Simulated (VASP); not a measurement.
# WC6O6 in VASP: a series of runs

One molecule, WC6O6, is run at these levels: PBE+D4, r2SCAN, PBE+MBD; tasks: relaxation of the atoms.

Program: VASP 6.6.1. These are calculated values, not measurements. Logs are shortened: lines on timing, memory, paths and dates and some standing lists are left out, and cuts for length are marked.

**1. The molecule as given**

The cell holds a molecule in a box, 13 atoms: a = 15.000 Å, b = 15.300 Å, c = 15.600 Å, α = 90.00°, β = 90.00°, γ = 90.00°.

**2. Relaxation of the atoms, PBE+D4**

Contents of INCAR:

```
PREC = Accurate
ENCUT = 520
EDIFF = 1E-7
ISMEAR = 0
SIGMA = 0.01
LREAL = F
LASPH = T
NELM = 100
ALGO = Fast
ISIF = 2
LWAVE = F
LCHARG = F
GGA = PE
IVDW = 13
IBRION = 2
NSW = 40
EDIFFG = -0.005
```

Contents of KPOINTS:

```
Automatic mesh
0
Gamma
  1 1 1
```

Contents of POSCAR:

```
WC6O6
1.0
   15.0000000000      0.0000000000      0.0000000000
    0.0000000000     15.3000000000      0.0000000000
    0.0000000000      0.0000000000     15.6000000000
W C O
1 6 6
Direct
    0.5000000000      0.5000000000      0.5000000000
    0.6373333300      0.5000000000      0.5000000000
    0.3626666700      0.5000000000      0.5000000000
    0.5000000000      0.6346405200      0.5000000000
    0.5000000000      0.3653594800      0.5000000000
    0.5000000000      0.5000000000      0.6320512800
    0.5000000000      0.5000000000      0.3679487200
    0.7140000000      0.5000000000      0.5000000000
    0.2860000000      0.5000000000      0.5000000000
    0.5000000000      0.7098039200      0.5000000000
    0.5000000000      0.2901960800      0.5000000000
    0.5000000000      0.5000000000      0.7057692300
    0.5000000000      0.5000000000      0.2942307700
```

Potentials or basis: VASP PAW PBE potentials, release 64 (W_sv, C, O).

Started as:

```sh
$ cat potpaw_PBE.64/W_sv/POTCAR potpaw_PBE.64/C/POTCAR potpaw_PBE.64/O/POTCAR > POTCAR
$ mpirun -np 4 vasp_gam > vasp.out
```

OUTCAR:

```text
PREC = Accurate
   ENCUT = 520
   EDIFF = 1E-7
   ISMEAR = 0
   LREAL = F
   LASPH = T
   NELM = 100
   ISIF = 2
   GGA = PE
   IVDW = 13
   IBRION = 2
   NSW = 40
   EDIFFG = -0.005

 ion  position               nearest neighbor table
   1  0.500  0.500  0.500-   2 2.06   3 2.06   4 2.06   5 2.06   6 2.06   7 2.06
   2  0.637  0.500  0.500-   8 1.15   1 2.06
   3  0.363  0.500  0.500-   9 1.15   1 2.06
   4  0.500  0.635  0.500-  10 1.15   1 2.06
   5  0.500  0.365  0.500-  11 1.15   1 2.06
   6  0.500  0.500  0.632-  12 1.15   1 2.06
   7  0.500  0.500  0.368-  13 1.15   1 2.06
   8  0.714  0.500  0.500-   2 1.15
   9  0.286  0.500  0.500-   3 1.15
  10  0.500  0.710  0.500-   4 1.15
  11  0.500  0.290  0.500-   5 1.15
  12  0.500  0.500  0.706-   6 1.15
  13  0.500  0.500  0.294-   7 1.15

  LATTYP: Found a simple orthorhombic cell.
 ALAT       =    15.0000000000
 B/A-ratio  =     1.0200000000
 C/A-ratio  =     1.0400000000

  Lattice vectors:

 A1 = (  15.0000000000,   0.0000000000,   0.0000000000)
 A2 = (   0.0000000000,  15.3000000000,   0.0000000000)
 A3 = (   0.0000000000,   0.0000000000,  15.6000000000)

Analysis of symmetry for initial positions (statically):
=====================================================================
 Subroutine PRICEL returns:
 Original cell was already a primitive cell.

 Routine SETGRP: Setting up the symmetry group for a
 simple orthorhombic supercell.

 Subroutine GETGRP returns: Found  8 space group operations
 (whereof  8 operations were pure point group operations)
 out of a pool of  8 trial point group operations.

The static configuration has the point symmetry D_2h.

Analysis of symmetry for dynamics (positions and initial velocities):
=====================================================================
 Subroutine PRICEL returns:
 Original cell was already a primitive cell.

 Routine SETGRP: Setting up the symmetry group for a
 simple orthorhombic supercell.

 Subroutine GETGRP returns: Found  8 space group operations
 (whereof  8 operations were pure point group operations)
 out of a pool of  8 trial point group operations.

The dynamic configuration has the point symmetry D_2h.

 Subroutine INISYM returns: Found  8 space group operations
 (whereof  8 operations are pure point group operations),
 and found     1 'primitive' translations

----------------------------------------------------------------------------------------

                                     Primitive cell

  volume of cell :    3580.2000

[... 67 lines left out ...]
  0.000000  0.000000  0.000000      1.000000
   k-points           NKPTS =      1   k-points in BZ     NKDIM =      1   number of bands    NBANDS=     44
   number of dos      NEDOS =    301   number of ions     NIONS =     13
   total plane-waves  NPLWV = ******
   dimension x,y,z NGX =   112 NGY =  120 NGZ =  120
   dimension x,y,z NGXF=   224 NGYF=  240 NGZF=  240
   ions per type =               1   6   6
   NGX,Y,Z   is equivalent  to a cutoff of  12.41, 13.04, 12.79 a.u.
   NGXF,Y,Z  is equivalent  to a cutoff of  24.83, 26.08, 25.58 a.u.
 SYSTEM =  unknown system
   PREC   = accura    normal or accurate (medium, high low for compatibility)
   ISTART =      0    job   : 0-new  1-cont  2-samecut
   ICHARG =      2    charge: 1-file 2-atom 10-const
   ISPIN  =      1    spin polarized calculation?
   LNONCOLLINEAR =      F non collinear calculations
   LSORBIT =      F    spin-orbit coupling
   LASPH  =      T    aspherical Exc in radial PAW
   ENCUT  =  520.0 eV  38.22 Ry    6.18 a.u.  27.89 28.45 29.01*2*pi/ulx,y,z
   NELM   =    100;   NELMIN=  2; NELMDL= -5     # of ELM steps
   EDIFF  = 0.1E-06   stopping-criterion for ELM
   LREAL  =      F    real-space projection
   EDIFFG = -.5E-02   stopping-criterion for IOM
   NSW    =     40    number of steps for IOM
   IBRION =      2    ionic relax: 0-MD 1-quasi-New 2-CG
   NFREE  =      1    steps in history (QN), initial steepest desc. (CG)
   ISIF   =      2    stress and relaxation
   ISYM   =      2    0-nonsym 1-usesym 2-fastsym
   POTIM  = 0.5000    time-step for ionic-motion
   TEBEG  =    0.0;   TEEND  =   0.0 temperature during run
   PSTRESS=    0.0 pullay stress
   NELECT =      74.0000    total number of electrons
   NUPDOWN=      -1.0000    fix difference up-down
   EMIN   =  10.00;   EMAX   =-10.00  energy-range for DOS
   EFERMI =   0.00;   METHOD = LEGACY
   ISMEAR =     0;   SIGMA  =   0.01  broadening in eV -4-tet -1-fermi 0-gaus
   EFERMI_NEDOS =   21; number of points for ismear=-14 and -15
   IALGO  =     68    algorithm
   IMIX   =      4    mixing-type and parameters
     AMIX     =   0.40;   BMIX     =  1.00
     AMIX_MAG =   1.60;   BMIX_MAG =  1.00
  volume/ion in A,a.u.               =     275.40      1858.49
  Fermi-wavevector in a.u.,A,eV,Ry     =   0.449279  0.849015  2.746360  0.201852
  Thomas-Fermi vector in A             =   1.429263
   LORBIT       =      0    0 simple, 1 ext, 2 COOP (PROOUT), +10 PAW based schemes
   GGA     = PE    functional components
   LHFCALC =     F    Hartree Fock is set to
   AEXX    =    0.0000 exact exchange contribution
   IVDW    =    13    specifies the selected vdW correction
   LEPSILON=     F    determine dielectric tensor
   LRPA    =     F    only Hartree local field effects (RPA)
 conjugate gradient relaxation of ions
 non-spin polarized calculation
 RMM-DIIS sequential band-by-band and
 Gauss-broadening in eV      SIGMA  =   0.01
  energy-cutoff  :      520.00
  volume of cell :     3580.20
 maximum number of plane-waves:     48187
 NGX is ok and might be reduce to   112
   NGX = 55   NGY = 57   NGZ = 59

--------------------------------------- Ionic step        1  -------------------------------------------

 number of electron      73.9999989 magnetization

 Free energy of the ion-electron system (eV)
  ---------------------------------------------------
  ext. energy  EPLUGINS =         0.00000000
  ---------------------------------------------------
  free energy    TOTEN  =      -107.02692588 eV

  energy without entropy =     -107.02692588  energy(sigma->0) =     -107.02692588

------------------------ aborting loop because EDIFF is reached ----------------------------------------

  DFT-D4 for vdW energy calculation

  Edisp (eV):   -0.53698
[... 399 lines left out ...]
--------------------------------------- Ionic step        9  -------------------------------------------

 number of electron      73.9999988 magnetization

 Free energy of the ion-electron system (eV)
  ---------------------------------------------------
  ext. energy  EPLUGINS =         0.00000000
  ---------------------------------------------------
  free energy    TOTEN  =      -107.05787834 eV

  energy without entropy =     -107.05787834  energy(sigma->0) =     -107.05787834

 E-fermi :  -6.1681     XC(G=0):  -0.7618

 val. band max:       -6.2292059207   @ k =   0.0000   0.0000   0.0000
 cond. band min:      -2.7321799950   @ k =   0.0000   0.0000   0.0000
 fundamental gap:      3.4970259256
 Fermi energy:        -6.1680582497

 k-point     1 :       0.0000    0.0000    0.0000
  band No.  band energies     occupation
      1     -77.9621      2.00000
      2     -42.3640      2.00000
      3     -42.3640      2.00000
      4     -42.3640      2.00000
      5     -28.5693      2.00000
      6     -28.5514      2.00000
[... 80 lines left out ...]
  FREE ENERGIE OF THE ION-ELECTRON SYSTEM (eV)
  ---------------------------------------------------
  free  energy   TOTEN  =      -107.5954285219 eV

  energy  without entropy=     -107.5954285219  energy(sigma->0) =     -107.59542852

 reached required accuracy - stopping structural energy minimisation
```

It took 9.2 min on 4 MPI ranks of Intel Xeon Platinum 8488C (Sapphire Rapids), shared host; peak memory 1 GiB.

What came out:

| Property | Result |
| --- | --- |
| Free energy | -107.5954 eV |
| Energy gained by relaxing | 2.4 meV/atom |
| Ionic steps | 9 |
| Gap between the frontier levels | 3.50 eV |
| Dispersion energy per atom | -0.041 eV |

Forces in eV/Å, atoms in the order of the input:
```
W    0.000  0.000  0.000
C   -0.003  0.000  0.000
C    0.003  0.000  0.000
C    0.000 -0.003  0.000
C    0.000  0.003  0.000
C    0.000  0.000 -0.003
C    0.000  0.000  0.003
O   -0.003  0.000  0.000
O    0.003  0.000  0.000
O    0.000 -0.003  0.000
O    0.000  0.003  0.000
O    0.000  0.000 -0.003
O    0.000  0.000  0.003
```

The path:
```csv
step,energy change (eV),largest force (eV/Å),pressure (GPa)
1,0.0000,1.1535,0.07
2,2.4806,8.3589,-0.65
3,-0.0314,0.0351,-0.02
4,-0.0314,0.0133,-0.02
5,-0.0314,0.0326,-0.01
6,-0.0315,0.0252,-0.01
7,-0.0315,0.0183,-0.01
8,-0.0313,0.0934,-0.02
9,-0.0315,0.0029,-0.01
```

Final structure:
```yaml
crystal:
  lattice:
    - [15.00000, 0.00000, 0.00000]
    - [0.00000, 15.30000, 0.00000]
    - [0.00000, 0.00000, 15.60000]
  atoms:
    - { symbol: W, position: [0.50000, 0.50000, 0.50000] }
    - { symbol: C, position: [0.63694, 0.50000, 0.50000] }
    - { symbol: C, position: [0.36306, 0.50000, 0.50000] }
    - { symbol: C, position: [0.50000, 0.63425, 0.50000] }
    - { symbol: C, position: [0.50000, 0.36575, 0.50000] }
    - { symbol: C, position: [0.50000, 0.50000, 0.63167] }
    - { symbol: C, position: [0.50000, 0.50000, 0.36833] }
    - { symbol: O, position: [0.71425, 0.50000, 0.50000] }
    - { symbol: O, position: [0.28575, 0.50000, 0.50000] }
    - { symbol: O, position: [0.50000, 0.71004, 0.50000] }
    - { symbol: O, position: [0.50000, 0.28996, 0.50000] }
    - { symbol: O, position: [0.50000, 0.50000, 0.70600] }
    - { symbol: O, position: [0.50000, 0.50000, 0.29400] }
```

Levels at points of the mesh, in eV from the valence-band top:
```
           k point  band 33  band 34  band 35  band 36  band 37  band 38  band 39  band 40  band 41  band 42
(0.00, 0.00, 0.00)    -3.72    -3.72     0.00     0.00     0.00     3.50     3.50     3.50     4.02     4.02
```

Caveat: the standard files for N, O and F lose accuracy on very short bonds; spin-orbit coupling is left out, which moves the levels of the heavy elements. A hybrid or GW would open this gap; PBE tends to underestimate it.

**3. Relaxation of the atoms, r2SCAN**

Contents of INCAR:

```
SYSTEM = WC6O6
PREC = Accurate ; ENCUT = 520
EDIFF = 1E-7 ; ISMEAR = 0
SIGMA = 0.01 ; LREAL = .False.
LASPH = .True. ; NELM = 80
ALGO = Normal ; ISIF = 2
LWAVE = .False. ; LCHARG = .False.
METAGGA = R2SCAN ; LMIXTAU = .True.
IBRION = 2 ; NSW = 60
EDIFFG = -0.02
```

Contents of KPOINTS:

```
Automatic mesh
0
Gamma
  1 1 1
  0 0 0
```

POSCAR is that of step 2.

Potentials or basis: VASP PAW PBE potentials, release 64 (W_sv, C, O).

Started as:

```sh
$ cat potpaw_PBE.64/W_sv/POTCAR potpaw_PBE.64/C/POTCAR potpaw_PBE.64/O/POTCAR > POTCAR
$ mpirun -np 4 vasp_gam > vasp.out
```

It took 35 min on 4 MPI ranks of Intel Xeon 6975P-C (Granite Rapids), shared host; peak memory 1.4 GiB.

The run converged. Its results:

```
Free energy                     : -155.3683 eV
Energy gained by relaxing       : 0.6 meV/atom
Ionic steps                     : 5
Largest force after relaxing    : 0.010 eV/Å
Gap between the frontier levels : 3.81 eV
```

Forces on the atoms (eV/Å):
```
W    0.000  0.000  0.000
C    0.003  0.000  0.000
C   -0.003  0.000  0.000
C    0.000  0.001  0.000
C    0.000 -0.001  0.000
C    0.000  0.000  0.001
C    0.000  0.000 -0.001
O   -0.010  0.000  0.000
O    0.010  0.000  0.000
O    0.000 -0.008  0.000
O    0.000  0.008  0.000
O    0.000  0.000 -0.009
O    0.000  0.000  0.009
```

The path:
```
step  energy change (eV)  largest force (eV/Å)  pressure (GPa)
   1              0.0000                0.3284           -0.04
   2              0.1224                2.1826           -0.21
   3             -0.0018                0.1411           -0.06
   4             -0.0058                0.0749           -0.04
   5             -0.0072                0.0097           -0.01
```

Final structure:
```
CELL_PARAMETERS angstrom
15.00000 0.00000 0.00000
0.00000 15.30000 0.00000
0.00000 0.00000 15.60000
ATOMIC_POSITIONS crystal
W 0.50000 0.50000 0.50000
C 0.63667 0.50000 0.50000
C 0.36333 0.50000 0.50000
C 0.50000 0.63397 0.50000
C 0.50000 0.36603 0.50000
C 0.50000 0.50000 0.63141
C 0.50000 0.50000 0.36859
O 0.71342 0.50000 0.50000
O 0.28658 0.50000 0.50000
O 0.50000 0.70921 0.50000
O 0.50000 0.29079 0.50000
O 0.50000 0.50000 0.70520
O 0.50000 0.50000 0.29480
```

Levels at points of the mesh, in eV from the valence-band top:
| k point | band 35 | band 36 | band 37 | band 38 | band 39 | band 40 |
| --- | --- | --- | --- | --- | --- | --- |
| (0.00, 0.00, 0.00) | 0.00 | 0.00 | 0.00 | 3.81 | 3.81 | 3.81 |

Caveat: the standard files for N, O and F lose accuracy on very short bonds; the PAW data sets were made with another functional, which shifts forces and pressure a little; spin-orbit coupling is left out, which moves the levels of the heavy elements.

**4. Relaxation of the atoms, PBE+MBD**

Contents of INCAR:

```
SYSTEM = WC6O6
PREC = Accurate
ENCUT = 520
EDIFF = 1E-6
ISMEAR = 0
SIGMA = 0.01
LREAL = .FALSE.
LASPH = .TRUE.
NELM = 80
ALGO = Normal
ISIF = 2
LWAVE = .FALSE.
LCHARG = .FALSE.
GGA = PE
IVDW = 202
IBRION = 2
NSW = 60
EDIFFG = -0.02
```

Contents of KPOINTS:

```
regular mesh
0
G
  1 1 1
  0 0 0
```

POSCAR is that of step 3.

Started as:

```sh
$ cat potpaw_PBE.64/W_sv/POTCAR potpaw_PBE.64/C/POTCAR potpaw_PBE.64/O/POTCAR > POTCAR
$ mpirun -np 4 vasp_gam > vasp.out
```

It took 10 min on 4 MPI ranks of Intel Xeon 6975P-C (Granite Rapids), shared host; peak memory 0.96 GiB.

The run converged. Its results:

```
Free energy                     : -107.4879 eV
Energy gained by relaxing       : 2.5 meV/atom
Ionic steps                     : 7
Largest force after relaxing    : 0.013 eV/Å
Gap between the frontier levels : 3.50 eV
Hirshfeld charges               : W +0.22; C +0.06; O -0.09 e
Dispersion energy per atom      : -0.033 eV
```

Forces in eV/Å, atoms in the order of the input:
```
W    0.000  0.000  0.000
C   -0.011  0.000  0.000
C    0.011  0.000  0.000
C    0.000 -0.013  0.000
C    0.000  0.013  0.000
C    0.000  0.000 -0.011
C    0.000  0.000  0.011
O    0.011  0.000  0.000
O   -0.011  0.000  0.000
O    0.000  0.012  0.000
O    0.000 -0.012  0.000
O    0.000  0.000  0.010
O    0.000  0.000 -0.010
```

Step by step:
```csv
step,energy change (eV),largest force (eV/Å),pressure (GPa)
1,0.0000,1.1750,0.07
2,2.5316,8.4322,-0.66
3,-0.0327,0.0479,-0.02
4,-0.0327,0.0217,-0.02
5,-0.0327,0.0394,-0.02
6,-0.0328,0.0294,-0.02
7,-0.0329,0.0127,-0.01
```

Final structure:
```
W C O
1.0
    15.00000    0.00000    0.00000
     0.00000   15.30000    0.00000
     0.00000    0.00000   15.60000
W C O
1 6 6
Direct
  0.50000 0.50000 0.50000
  0.63687 0.50000 0.50000
  0.36313 0.50000 0.50000
  0.50000 0.63419 0.50000
  0.50000 0.36581 0.50000
  0.50000 0.50000 0.63161
  0.50000 0.50000 0.36839
  0.71417 0.50000 0.50000
  0.28583 0.50000 0.50000
  0.50000 0.70997 0.50000
  0.50000 0.29003 0.50000
  0.50000 0.50000 0.70593
  0.50000 0.50000 0.29407
```

Levels at points of the mesh, in eV from the valence-band top:
| k point | band 33 | band 34 | band 35 | band 36 | band 37 | band 38 | band 39 | band 40 | band 41 | band 42 |
| --- | --- | --- | --- | --- | --- | --- | --- | --- | --- | --- |
| (0.00, 0.00, 0.00) | -3.72 | -3.72 | 0.00 | 0.00 | 0.00 | 3.50 | 3.50 | 3.50 | 4.03 | 4.03 |

Caveat: the standard files for N, O and F lose accuracy on very short bonds; spin-orbit coupling is left out, which moves the levels of the heavy elements. As with any semilocal functional, this PBE gap is likely too small.

**5. Summary**

```tsv
level	gap on the mesh (eV)	largest force (eV/Å)
PBE+D4	3.50	-
r2SCAN	3.81	0.01
PBE+MBD	3.50	0.01
```

Alike in all rows: task relaxation of the atoms; potentials or basis VASP PAW PBE potentials, release 64 (W_sv, C, O); no spin polarisation; cell atoms relaxed; k mesh 1 × 1 × 1; cutoff (eV) 520; smearing gaussian 0.01 eV.

Caveats: the standard files for N, O and F lose accuracy on very short bonds; spin-orbit coupling is left out, which moves the levels of the heavy elements; the PAW data sets were made with another functional, which shifts forces and pressure a little (some runs).

Absolute energies hang on the potentials; compare differences alone.
